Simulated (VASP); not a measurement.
Computed with PBE GGA, VASP's PBE PAW potentials (set 64) (plane waves; VASP 6.6.1).

Input for VASP

**POSCAR**
```
MgSe
5.6687760
  0.0000000000   0.4999999959   0.4999999959
  0.4999999959   0.0000000000   0.4999999959
  0.4999999959   0.4999999959   0.0000000000
Mg Se
1 1
Cartesian
  0.0000000000   0.0000000000   0.0000000000
  0.4999999959   0.4999999959   0.4999999959
```

**KPOINTS**
```
Automatic mesh
0
Gamma
8 8 8
0 0 0
```

### INCAR
```
SYSTEM = MgSe
PREC = Accurate
ENCUT = 480
EDIFF = 1E-7
NELM = 100
ALGO = Normal
LREAL = .FALSE.
LASPH = .TRUE.
ISMEAR = 0
SIGMA = 0.05
GGA = PE
LMAXMIX = 4
LWAVE = .FALSE.
LCHARG = .FALSE.
ISIF = 2
```

POTCAR, in this order: Mg Se (PBE.64 set). Program: vasp_std.

Output

OUTCAR:
```
 ion  position               nearest neighbor table
   1  0.000  0.000  0.000-   2 2.83   2 2.83   2 2.83   2 2.83   2 2.83   2 2.83
   2  0.500  0.500  0.500-   1 2.83   1 2.83   1 2.83   1 2.83   1 2.83   1 2.83
  LATTYP: Found a face centered cubic cell.
 ALAT       =     5.6687759538
 Subroutine PRICEL returns:
 Original cell was already a primitive cell.
 Subroutine GETGRP returns: Found 48 space group operations
The static configuration has the point symmetry O_h .
The dynamic configuration has the point symmetry O_h .
 Subroutine INISYM returns: Found 48 space group operations
 Subroutine IBZKPT returns following result:
 Found     29 irreducible k-points:

 Following reciprocal coordinates:
            Coordinates               Weight
  0.000000  0.000000  0.000000      1.000000
  0.125000  0.000000  0.000000      8.000000
  0.250000  0.000000  0.000000      8.000000
  0.375000  0.000000  0.000000      8.000000
  0.500000  0.000000  0.000000      4.000000
  0.125000  0.125000  0.000000      6.000000
  0.250000  0.125000  0.000000     24.000000
  0.375000  0.125000  0.000000     24.000000
  0.500000  0.125000  0.000000     24.000000
 -0.375000  0.125000  0.000000     24.000000
 -0.250000  0.125000  0.000000     24.000000
 -0.125000  0.125000  0.000000     12.000000
  0.250000  0.250000  0.000000      6.000000
  0.375000  0.250000  0.000000     24.000000
  0.500000  0.250000  0.000000     24.000000
 -0.375000  0.250000  0.000000     24.000000
 -0.250000  0.250000  0.000000     12.000000
  0.375000  0.375000  0.000000      6.000000
  0.500000  0.375000  0.000000     24.000000
 -0.375000  0.375000  0.000000     12.000000
  0.500000  0.500000  0.000000      3.000000
  0.375000  0.250000  0.125000     24.000000
  0.500000  0.250000  0.125000     48.000000
 -0.375000  0.250000  0.125000     24.000000
...
```

**OSZICAR**
```
       N       E                     dE             d eps       ncg     rms          rms(c)
DAV:   1     0.215218935892E+02    0.21522E+02   -0.33995E+03   480   0.744E+02
DAV:   2    -0.682744524132E+01   -0.28349E+02   -0.26577E+02   616   0.933E+01
DAV:   3    -0.778325387233E+01   -0.95581E+00   -0.95581E+00   544   0.242E+01
DAV:   4    -0.778726900021E+01   -0.40151E-02   -0.40151E-02   736   0.185E+00
DAV:   5    -0.778727161229E+01   -0.26121E-05   -0.26121E-05   544   0.390E-02    0.284E+00
DAV:   6    -0.748168532612E+01    0.30559E+00   -0.69257E-01   504   0.371E+00    0.174E+00
DAV:   7    -0.743378468865E+01    0.47901E-01   -0.24973E-01   592   0.240E+00    0.903E-01
DAV:   8    -0.743234582961E+01    0.14389E-02   -0.11838E-02   512   0.775E-01    0.217E-01
DAV:   9    -0.743227882596E+01    0.67004E-04   -0.19644E-04   640   0.958E-02    0.137E-01
DAV:  10    -0.743229548092E+01   -0.16655E-04   -0.26374E-04   536   0.855E-02    0.280E-02
DAV:  11    -0.743228933057E+01    0.61504E-05   -0.28426E-05   504   0.261E-02    0.107E-02
DAV:  12    -0.743228943546E+01   -0.10489E-06   -0.18432E-06   624   0.829E-03    0.123E-03
DAV:  13    -0.743228940423E+01    0.31224E-07   -0.29907E-08   296   0.119E-03
   1 F= -.74322894E+01 E0= -.74322894E+01  d E =-.141265E-14
```

File OUTCAR:
```
------------------------ aborting loop because EDIFF is reached ----------------------------------------
  FORCE on cell =-STRESS in cart. coord.  units (eV):
  Direction    XX          YY          ZZ          XY          YZ          ZX
  --------------------------------------------------------------------------------------
  Total       -1.2767922     -1.2767922     -1.2767922      0.0000000     -0.0000000      0.0000000
  in kB      -44.9182582    -44.9182582    -44.9182582      0.0000000     -0.0000000      0.0000000
  external PRESSURE =     -44.9182582 kB  Pullay stress =       0.0000000 kB
  volume of cell :       45.54
      direct lattice vectors                 reciprocal lattice vectors
     0.000000000  2.834387977  2.834387977    -0.176404926  0.176404926  0.176404926
     2.834387977  0.000000000  2.834387977     0.176404926 -0.176404926  0.176404926
     2.834387977  2.834387977  0.000000000     0.176404926  0.176404926 -0.176404926
 POSITION                                       TOTAL-FORCE (eV/Angst)
 -----------------------------------------------------------------------------------
      0.00000      0.00000      0.00000        -0.000000      0.000000      0.000000
      2.83439      2.83439      2.83439         0.000000     -0.000000     -0.000000
 -----------------------------------------------------------------------------------
    total drift:                               -0.000000     -0.000000      0.000000
  FREE ENERGIE OF THE ION-ELECTRON SYSTEM (eV)
  ---------------------------------------------------
  free  energy   TOTEN  =        -7.4322894042 eV

  energy  without entropy=       -7.4322894042  energy(sigma->0) =       -7.43228940
```
(Selected blocks of OUTCAR.)

File OUTCAR:
```
 val. band max:        2.2956219246   @ k =   0.0000   0.0000   0.0000

 cond. band min:       3.8953817232   @ k =   0.5000   0.5000   0.0000


 Fermi energy:         2.5480378531

 k-point     1 :       0.0000    0.0000    0.0000
  band No.  band energies     occupation
      1     -10.0530      2.00000
      2       2.2956      2.00000
      3       2.2956      2.00000
      4       2.2956      2.00000
      5       4.1653      0.00000
      6       9.7278      0.00000
      7       9.7278      0.00000
      8       9.7278      0.00000

 k-point     2 :       0.1250    0.0000    0.0000
  band No.  band energies     occupation
      1      -9.9466      2.00000
      2       1.1474      2.00000
      3       2.2175      2.00000
      4       2.2175      2.00000
      5       5.1658      0.00000
      6       9.3360      0.00000
      7       9.8781      0.00000
      8       9.8781      0.00000

 k-point     3 :       0.2500    0.0000    0.0000
  band No.  band energies     occupation
      1      -9.6658      2.00000
      2      -0.4239      2.00000
      3       2.0461      2.00000
      4       2.0461      2.00000
      5       5.9945      0.00000
      6       9.1794      0.00000
      7       9.1794      0.00000
      8       9.4769      0.00000

 k-point     4 :       0.3750    0.0000    0.0000
  band No.  band energies     occupation
      1      -9.3412      2.00000
      2      -1.6041      2.00000
      3       1.8944      2.00000
      4       1.8944      2.00000
      5       6.0346      0.00000
      6       8.4803      0.00000
      7       8.4803      0.00000
      8       9.9793      0.00000

 k-point     5 :       0.5000    0.0000    0.0000
  band No.  band energies     occupation
      1      -9.1893      2.00000
      2      -2.0516      2.00000
      3       1.8363      2.00000
      4       1.8363      2.00000
      5       5.9746      0.00000
      6       8.2359      0.00000
      7       8.2359      0.00000
...
```

The compound is MgSe in the rock salt structure. This cell was strained or had an atom moved on purpose.
